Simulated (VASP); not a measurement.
# YbSe (P6_3/mmc) in VASP: notebook

The runs below take YbSe through single point, with PBEsol.

Everything below comes from runs of VASP 6.6.1. Logs are shortened: lines on timing, memory, paths and dates and some standing lists are left out, and cuts for length are marked.

### Step 1. The cell of the first run

Symmetry: P6_3/mmc, No. 194, hexagonal system. The conventional cell has a = 3.959 Å, b = 3.959 Å, c = 6.882 Å, α = 90.00°, β = 90.00°, γ = 120.00°. Within 3.8 Å of Yb (site symmetry -3m) lie 6 Se at 2.86 Å and 2 Yb at 3.44 Å. Within 3.8 Å of Se (site symmetry -6m2) lie 6 Yb at 2.86 Å.

### Step 2. Single point, PBEsol (23.35 Å³/atom)

Input file INCAR:

```
SYSTEM = YbSe
PREC = Accurate
ENCUT = 520
EDIFF = 1E-6
ISMEAR = 0
SIGMA = 0.05
LREAL = .FALSE.
LASPH = .TRUE.
NELM = 80
ALGO = Normal
ISIF = 2
LWAVE = .FALSE.
LCHARG = .TRUE.
GGA = PS
LELF = .TRUE.
LVHAR = .TRUE.
NBANDS = 38
```

Input file KPOINTS:

```
Automatic mesh
0
G
  10 10 6
  0 0 0
```

Input file POSCAR:

```
YbSe
1.0
    3.9588412430      0.0000000000      0.0000000000
   -1.9794206215      3.4284570860      0.0000000000
    0.0000000000      0.0000000000      6.8822179518
Yb Se
2 2
Direct
    0.0000000000      0.0000000000      0.0000000000
    0.0000000000      0.0000000000      0.5000000000
    0.3333333333      0.6666666667      0.2500000000
    0.6666666667      0.3333333333      0.7500000000
```

Potentials or basis: VASP PAW PBE potentials, release 64 (Yb, Se).

Started as:

```bash
cat potpaw_PBE.64/Yb/POTCAR potpaw_PBE.64/Se/POTCAR > POTCAR
mpirun -np 1 vasp_std > vasp.out
```

OUTCAR:

```text
SYSTEM = YbSe
   PREC = Accurate
   ENCUT = 520
   EDIFF = 1E-6
   ISMEAR = 0
   LREAL = .FALSE.
   LASPH = .TRUE.
   NELM = 80
   ISIF = 2
   GGA = PS

 ion  position               nearest neighbor table
   1  0.000  0.000  0.000-   3 2.86   4 2.86   4 2.86   3 2.86   4 2.86   3 2.86   2 3.44   2 3.44

   2  0.000  0.000  0.500-   3 2.86   4 2.86   4 2.86   3 2.86   4 2.86   3 2.86   1 3.44   1 3.44

   3  0.333  0.667  0.250-   1 2.86   2 2.86   1 2.86   2 2.86   1 2.86   2 2.86
   4  0.667  0.333  0.750-   1 2.86   2 2.86   1 2.86   2 2.86   1 2.86   2 2.86

  LATTYP: Found a hexagonal cell.
 ALAT       =     3.9588412430
 C/A-ratio  =     1.7384425213

  Lattice vectors:

 A1 = (   3.9588412430,   0.0000000000,   0.0000000000)
 A2 = (  -1.9794206215,   3.4284570860,   0.0000000000)
 A3 = (   0.0000000000,   0.0000000000,   6.8822179518)

Analysis of symmetry for initial positions (statically):
=====================================================================
 Subroutine PRICEL returns:
 Original cell was already a primitive cell.

 Routine SETGRP: Setting up the symmetry group for a
 hexagonal supercell.

 Subroutine GETGRP returns: Found 24 space group operations
 (whereof 12 operations were pure point group operations)
 out of a pool of 24 trial point group operations.

The static configuration has the point symmetry D_3d.
 The point group associated with its full space group is D_6h.

Analysis of symmetry for dynamics (positions and initial velocities):
=====================================================================
 Subroutine PRICEL returns:
 Original cell was already a primitive cell.

 Routine SETGRP: Setting up the symmetry group for a
 hexagonal supercell.

 Subroutine GETGRP returns: Found 24 space group operations
 (whereof 12 operations were pure point group operations)
 out of a pool of 24 trial point group operations.

The dynamic configuration has the point symmetry D_3d.
 The point group associated with its full space group is D_6h.

 Subroutine INISYM returns: Found 24 space group operations
 (whereof 12 operations are pure point group operations),
 and found     1 'primitive' translations

----------------------------------------------------------------------------------------

                                     Primitive cell

  volume of cell :      93.4104

  direct lattice vectors                    reciprocal lattice vectors
     3.958841243  0.000000000  0.000000000     0.252599167  0.145838197  0.000000000
[... 85 lines left out ...]
   LNONCOLLINEAR =      F non collinear calculations
   LSORBIT =      F    spin-orbit coupling
   LASPH  =      T    aspherical Exc in radial PAW
   ENCUT  =  520.0 eV  38.22 Ry    6.18 a.u.   7.36  7.36 12.80*2*pi/ulx,y,z
   NELM   =     80;   NELMIN=  2; NELMDL= -5     # of ELM steps
   EDIFF  = 0.1E-05   stopping-criterion for ELM
   LREAL  =      F    real-space projection
[... 7 lines left out ...]
   TEBEG  =    0.0;   TEEND  =   0.0 temperature during run
   PSTRESS=    0.0 pullay stress
   NELECT =      60.0000    total number of electrons
   NUPDOWN=      -1.0000    fix difference up-down
   EMIN   =  10.00;   EMAX   =-10.00  energy-range for DOS
   EFERMI =   0.00;   METHOD = LEGACY
   ISMEAR =     0;   SIGMA  =   0.05  broadening in eV -4-tet -1-fermi 0-gaus
   EFERMI_NEDOS =   21; number of points for ismear=-14 and -15
   IALGO  =     38    algorithm
   IMIX   =      4    mixing-type and parameters
     AMIX     =   0.40;   BMIX     =  1.00
     AMIX_MAG =   1.60;   BMIX_MAG =  1.00
  volume/ion in A,a.u.               =      23.35       157.59
  Fermi-wavevector in a.u.,A,eV,Ry     =   1.412516  2.669269 27.146380  1.995203
  Thomas-Fermi vector in A             =   2.534257
   LORBIT       =      0    0 simple, 1 ext, 2 COOP (PROOUT), +10 PAW based schemes
   GGA     = PS    functional components
   LHFCALC =     F    Hartree Fock is set to
   AEXX    =    0.0000 exact exchange contribution
   IVDW    =     0    specifies the selected vdW correction
   LEPSILON=     F    determine dielectric tensor
   LRPA    =     F    only Hartree local field effects (RPA)
 non-spin polarized calculation
 Gauss-broadening in eV      SIGMA  =   0.05
  energy-cutoff  :      520.00
  volume of cell :       93.41
 maximum number of plane-waves:      2546
 NGX is ok and might be reduce to    30
   NGX = 15   NGY = 15   NGZ = 25

 number of electron      60.0000007 magnetization

 Free energy of the ion-electron system (eV)
  ---------------------------------------------------
  ext. energy  EPLUGINS =         0.00000000
  ---------------------------------------------------
  free energy    TOTEN  =       -23.02608691 eV

  energy without entropy =      -23.02388869  energy(sigma->0) =      -23.02498780

 E-fermi :   4.2181     XC(G=0): -10.6695

 val. band max:        4.2166931269   @ k =   0.1000  -0.0000   0.1667
 cond. band min:       4.2217280858   @ k =   0.1000  -0.0000   0.0000
 fundamental gap:      0.0050349589
 Fermi energy:         4.2181076015

 k-point     1 :       0.0000    0.0000    0.0000
  band No.  band energies     occupation
      1     -47.3365      2.00000
      2     -47.3198      2.00000
      3     -20.0530      2.00000
      4     -19.7080      2.00000
      5     -19.7080      2.00000
      6     -19.6586      2.00000
[... 973 lines left out ...]
     37       9.0414      0.00000
     38       9.5316      0.00000

 [... further k-points ...]

------------------------ aborting loop because EDIFF is reached ----------------------------------------

  FORCE on cell =-STRESS in cart. coord.  units (eV):
  Direction    XX          YY          ZZ          XY          YZ          ZX
  --------------------------------------------------------------------------------------
  -------------------------------------------------------------------------------------
  Total        1.6031014      1.6031014      1.6213658      0.0000000     -0.0000000      0.0000000
  in kB       27.4964331     27.4964331     27.8097045      0.0000000     -0.0000000      0.0000000
  external PRESSURE =      27.6008569 kB  Pullay stress =       0.0000000 kB

 VOLUME and BASIS-vectors are now :
 -----------------------------------------------------------------------------
  energy-cutoff  :      520.00
  volume of cell :       93.41
      direct lattice vectors                 reciprocal lattice vectors
     3.958841243  0.000000000  0.000000000     0.252599167  0.145838197  0.000000000
    -1.979420622  3.428457086  0.000000000     0.000000000  0.291676394  0.000000000
     0.000000000  0.000000000  6.882217952     0.000000000  0.000000000  0.145301995

 POSITION                                       TOTAL-FORCE (eV/Angst)
 -----------------------------------------------------------------------------------
      0.00000      0.00000      0.00000         0.000000      0.000000      0.000000
      0.00000      0.00000      3.44111         0.000000      0.000000      0.000000
     -0.00000      2.28564      1.72055        -0.000000      0.000000      0.000000
      1.97942      1.14282      5.16166         0.000000     -0.000000     -0.000000
 -----------------------------------------------------------------------------------
    total drift:                                0.000000      0.000000      0.000000

  FREE ENERGIE OF THE ION-ELECTRON SYSTEM (eV)
  ---------------------------------------------------
  free  energy   TOTEN  =       -23.0260869087 eV

  energy  without entropy=      -23.0238886901  energy(sigma->0) =      -23.02498780
```

Run time: 26 min. Hardware: 1 thread of Intel Xeon Platinum 8488C (Sapphire Rapids), shared host; peak memory 0.34 GiB.

Results:

* Free energy: -23.0261 eV
* Pressure: 2.8 GPa
* Band gap on the k mesh: zero (bands 30 and 31 overlap by 0.21 eV)

Caveat: the PAW data sets were made with another functional, which shifts forces and pressure a little; spin-orbit coupling is left out, which moves the levels of the heavy elements. With open d or f shells a metallic result of PBEsol can be an artefact of self-interaction; +U or a hybrid may open a gap.

### Step 3. Single point, PBEsol (23.84 Å³/atom)

This run uses another cell than the first one, of 23.84 Å³/atom.

Input file INCAR:

```
SYSTEM = YbSe
PREC = Accurate
ENCUT = 520
EDIFF = 1E-7
ISMEAR = 0
SIGMA = 0.05
LREAL = .FALSE.
LASPH = .TRUE.
NELM = 60
ALGO = Normal
ISIF = 2
LWAVE = .FALSE.
LCHARG = .FALSE.
GGA = PS
NBANDS = 38
```

KPOINTS is that of step 2.

Input file POSCAR:

```
YbSe
1.0
    3.9861444592      0.0000000000      0.0000000000
   -1.9930722296      3.4521023648      0.0000000000
    0.0000000000      0.0000000000      6.9296830237
Yb Se
2 2
Direct
    0.0000000000      0.0000000000      0.0000000000
    0.0000000000      0.0000000000      0.5000000000
    0.3333333333      0.6666666667      0.2500000000
    0.6666666667      0.3333333333      0.7500000000
```

Potentials or basis: VASP PAW PBE potentials, release 64 (Yb, Se).

Started as:

```bash
cat potpaw_PBE.64/Yb/POTCAR potpaw_PBE.64/Se/POTCAR > POTCAR
mpirun -np 1 vasp_std > vasp.out
```

Wall time 21 min (1 thread of Intel Xeon Platinum 8488C (Sapphire Rapids), shared host); peak memory 0.34 GiB.

It converged, with:

- Free energy: -23.0464 eV
- Pressure: 0.9 GPa
- Band gap on the k mesh: zero (bands 30 and 31 overlap by 0.19 eV)

Stress tensor (GPa, compression positive):
```
0.98 0.00 0.00
0.00 0.98 0.00
0.00 0.00 0.80
```

Levels at points of the mesh, in eV from the Fermi level:
```tsv
k point	band 28	band 29	band 30	band 31	band 32	band 33
(0.00, 0.00, 0.00)	-0.07	0.07	0.11	0.11	1.06	1.86
(0.50, 0.00, 0.00)	-0.20	-0.19	-0.16	-0.07	1.53	3.61
(0.00, 0.00, 0.50)	-0.18	-0.18	-0.18	1.82	1.82	2.68
(0.50, 0.00, 0.50)	-0.18	-0.16	-0.16	0.88	0.88	2.74
```

Caveat: the PAW data sets were made with another functional, which shifts forces and pressure a little; spin-orbit coupling is left out, which moves the levels of the heavy elements. Spin polarisation is off, so any magnetic state and its effect on volume and gap are missing.

### Step 4. Single point, PBEsol (24.81 Å³/atom)

This run uses another cell than the first one, of 24.81 Å³/atom.

Input file INCAR:

```
SYSTEM = YbSe
PREC = Accurate ; ENCUT = 520
EDIFF = 1E-6 ; ISMEAR = 0
SIGMA = 0.05 ; LREAL = .False.
LASPH = .True. ; NELM = 100
ALGO = Normal ; ISIF = 2
LWAVE = .False. ; LCHARG = .False.
GGA = PS ; NBANDS = 38
```

Input file KPOINTS:

```
Automatic mesh
0
Gamma
  10 10 6
  0 0 0
```

Input file POSCAR:

```
YbSe
1.0
    4.0499250916      0.0000000000      0.0000000000
   -2.0249625458      3.5073380127      0.0000000000
    0.0000000000      0.0000000000      6.9871417185
Yb Se
2 2
Direct
    0.0000000000      0.0000000000      0.0000000000
    0.0000000000      0.0000000000      0.5000000000
    0.3333333333      0.6666666667      0.2500000000
    0.6666666667      0.3333333333      0.7500000000
```

Started as:

```bash
cat potpaw_PBE.64/Yb/POTCAR potpaw_PBE.64/Se/POTCAR > POTCAR
mpirun -np 1 vasp_std > vasp.out
```

Wall time 39 min (1 thread of Intel Xeon Platinum 8488C (Sapphire Rapids), shared host); peak memory 0.33 GiB.

The run converged. Its results:

* Free energy: -23.0431 eV
* Pressure: -1.3 GPa
* Band gap on the k mesh: zero (bands 30 and 31 overlap by 0.16 eV)

Levels at points of the mesh, in eV from the Fermi level:
```csv
k point,band 28,band 29,band 30,band 31,band 32,band 33
"(0.00, 0.00, 0.00)",0.00,0.05,0.09,0.09,0.76,1.83
"(0.50, 0.00, 0.00)",-0.19,-0.18,-0.16,-0.07,1.54,3.43
"(0.00, 0.00, 0.50)",-0.17,-0.17,-0.17,1.71,1.71,2.63
"(0.50, 0.00, 0.50)",-0.17,-0.15,-0.15,0.91,0.91,2.57
```

Caveat: the PAW data sets were made with another functional, which shifts forces and pressure a little; spin-orbit coupling is left out, which moves the levels of the heavy elements. Spin polarisation is off, so any magnetic state and its effect on volume and gap are missing.

### Step 5. Single point, PBEsol (25.30 Å³/atom)

This run uses another cell than the first one, of 25.30 Å³/atom.

Input file INCAR:

```
SYSTEM = YbSe
PREC = Accurate
ENCUT = 520
EDIFF = 1E-6
ISMEAR = 0
SIGMA = 0.05
LREAL = .False.
LASPH = .True.
NELM = 100
ALGO = Normal
ISIF = 2
LWAVE = .False.
LCHARG = .False.
GGA = PS
NBANDS = 38
```

Input file KPOINTS:

```
regular mesh
0
Gamma
  10 10 6
  0 0 0
```

Input file POSCAR:

```
YbSe
1.0
    4.0762240434      0.0000000000      0.0000000000
   -2.0381120217      3.5301135731      0.0000000000
    0.0000000000      0.0000000000      7.0325140400
Yb Se
2 2
Direct
    0.0000000000      0.0000000000      0.0000000000
    0.0000000000      0.0000000000      0.5000000000
    0.3333333333      0.6666666667      0.2500000000
    0.6666666667      0.3333333333      0.7500000000
```

Potentials or basis: VASP PAW PBE potentials, release 64 (Yb, Se).

Started as:

```bash
cat potpaw_PBE.64/Yb/POTCAR potpaw_PBE.64/Se/POTCAR > POTCAR
mpirun -np 1 vasp_std > vasp.out
```

OUTCAR:

```text
SYSTEM = YbSe
   PREC = Accurate
   ENCUT = 520
   EDIFF = 1E-6
   ISMEAR = 0
   LREAL = .False.
   LASPH = .True.
   NELM = 100
   ISIF = 2
   GGA = PS

 ion  position               nearest neighbor table
   1  0.000  0.000  0.000-   3 2.94   4 2.94   3 2.94   4 2.94   4 2.94   3 2.94   2 3.52   2 3.52

   2  0.000  0.000  0.500-   3 2.94   4 2.94   3 2.94   4 2.94   4 2.94   3 2.94   1 3.52   1 3.52

   3  0.333  0.667  0.250-   1 2.94   2 2.94   1 2.94   2 2.94   1 2.94   2 2.94
   4  0.667  0.333  0.750-   1 2.94   2 2.94   1 2.94   2 2.94   1 2.94   2 2.94

  LATTYP: Found a hexagonal cell.
 ALAT       =     4.0762240434
[... 1186 lines left out ...]
  -------------------------------------------------------------------------------------
  Total       -1.3086104     -1.3086104     -1.3718572      0.0000000      0.0000000      0.0000000
  in kB      -20.7187531    -20.7187531    -21.7201166      0.0000000      0.0000000      0.0000000
  external PRESSURE =     -21.0525410 kB  Pullay stress =       0.0000000 kB

 VOLUME and BASIS-vectors are now :
 -----------------------------------------------------------------------------
  energy-cutoff  :      520.00
  volume of cell :      101.19
      direct lattice vectors                 reciprocal lattice vectors
     4.076224043  0.000000000  0.000000000     0.245325083  0.141638502  0.000000000
    -2.038112022  3.530113573  0.000000000     0.000000000  0.283277005  0.000000000
     0.000000000  0.000000000  7.032514040     0.000000000  0.000000000  0.142196659

 POSITION                                       TOTAL-FORCE (eV/Angst)
 -----------------------------------------------------------------------------------
      0.00000      0.00000      0.00000         0.000000      0.000000     -0.000000
      0.00000      0.00000      3.51626         0.000000      0.000000     -0.000000
     -0.00000      2.35341      1.75813        -0.000000     -0.000000      0.000000
      2.03811      1.17670      5.27439        -0.000000      0.000000      0.000000
 -----------------------------------------------------------------------------------
    total drift:                                0.000000      0.000000      0.000000

  FREE ENERGIE OF THE ION-ELECTRON SYSTEM (eV)
  ---------------------------------------------------
  free  energy   TOTEN  =       -23.0222161228 eV

  energy  without entropy=      -23.0201931934  energy(sigma->0) =      -23.02120466
```

OSZICAR:

```text
N       E                     dE             d eps       ncg     rms          rms(c)
DAV:   1     0.496109990883E+03    0.49611E+03   -0.20355E+04  6394   0.101E+04
DAV:   2     0.820174493543E+02   -0.41409E+03   -0.39135E+03  6782   0.115E+03
DAV:   3    -0.784502445822E+01   -0.89862E+02   -0.87736E+02  6448   0.264E+02
[... 31 lines left out ...]
DAV:  35    -0.230222159847E+02    0.92265E-05   -0.11660E-04  6992   0.189E-01    0.218E-01
DAV:  36    -0.230222220294E+02   -0.60447E-05   -0.31047E-05  6162   0.141E-01    0.334E-02
DAV:  37    -0.230222204567E+02    0.15727E-05   -0.19109E-06  4382   0.390E-02    0.464E-02
DAV:  38    -0.230222164019E+02    0.40548E-05   -0.98001E-06  4444   0.773E-02    0.246E-02
DAV:  39    -0.230222161228E+02    0.27905E-06   -0.15792E-06  3062   0.355E-02
   1 F= -.23022216E+02 E0= -.23021205E+02  d E =-.202293E-02
```

stdout:

```text
POSCAR found type information on POSCAR YbSe
 POSCAR found :  2 types and       4 ions
 scaLAPACK will be used
 -----------------------------------------------------------------------------
|                                                                             |
|                                                                             |
|     You enforced a specific xc type in the INCAR file but a different       |
|     I HOPE YOU KNOW WHAT YOU ARE DOING!                                     |
|                                                                             |
 -----------------------------------------------------------------------------

 LDA part: xc-table for (Slater+PW92), standard interpolation
 POSCAR, INCAR and KPOINTS ok, starting setup
 FFT: planning ... GRIDC
 FFT: planning ... GRID_SOFT
 FFT: planning ... GRID
 WAVECAR not read
 entering main loop
```

Run time: 17 min. Hardware: 1 thread of Intel Xeon Platinum 8488C (Sapphire Rapids), shared host; peak memory 0.34 GiB.

What came out:

| Item | Value |
| --- | --- |
| Free energy | -23.0222 eV |
| Pressure | -2.1 GPa |
| Band gap on the k mesh | zero (bands 30 and 31 overlap by 0.15 eV) |

Caveat: the PAW data sets were made with another functional, which shifts forces and pressure a little; spin-orbit coupling is left out, which moves the levels of the heavy elements. Spin polarisation is off, so any magnetic state and its effect on volume and gap are missing.

### Step 6. Summary

| cell | gap on the mesh (eV) | pressure (GPa) |
| --- | --- | --- |
| a = 3.959, b = 3.959, c = 6.882 Å, angles 90.0, 90.0, 120.0°, 4 atoms | none | 2.8 |
| a = 3.986, b = 3.986, c = 6.930 Å, angles 90.0, 90.0, 120.0°, 4 atoms | none | 0.9 |
| a = 4.050, b = 4.050, c = 6.987 Å, angles 90.0, 90.0, 120.0°, 4 atoms | none | -1.3 |
| a = 4.076, b = 4.076, c = 7.033 Å, angles 90.0, 90.0, 120.0°, 4 atoms | none | -2.1 |

Alike in all rows: task single point; level PBEsol; potentials or basis VASP PAW PBE potentials, release 64 (Yb, Se); no spin polarisation; k mesh 10 × 10 × 6; cutoff (eV) 520; smearing gaussian 0.05 eV.

Caveats: the PAW data sets were made with another functional, which shifts forces and pressure a little; spin-orbit coupling is left out, which moves the levels of the heavy elements.

Absolute energies hang on the potentials; compare differences alone.

The gap in the log of VASP goes by the Fermi energy; the results here count the filled bands.